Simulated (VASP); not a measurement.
Input:

```yaml
crystal:
  lattice:
    - [0.00000, 2.67905, 2.72461]
    - [2.73721, 0.00000, 2.72461]
    - [2.73721, 2.67905, 0.00000]
  atoms:
    - { symbol: Ca, position: [0.00000, 0.00000, 0.00000] }
    - { symbol: F, position: [0.25000, 0.25000, 0.25000] }
    - { symbol: F, position: [0.73699, 0.76301, 0.76301] }
```

Computed with PBE GGA, VASP's PBE PAW potentials (set 64) (plane waves; VASP). Numerical set-up: 520 eV cut-off, 6×6×6 Γ-centred mesh, Gaussian smearing of 0.050 eV, potentials Ca_sv F.

Question: Give the force on each atom (eV/Å).

Answer: 
```
atom      Fx     Fy     Fz
----  ------  -----  -----
Ca1    0.182  0.000  0.000
F2     0.171  0.000  0.000
F3    -0.352  0.000  0.000
```

Question: Give the stress tensor in GPa (positive for a compressed cell).

Answer: 
```
3.48  0.00  0.00
0.00  5.93  0.91
0.00  0.91  3.93
```
The pressure is its mean diagonal, 4.45 GPa.

The compound is CaF2 in the fluorite structure. The cell was not relaxed at this level, atoms are displaced from their ideal sites.
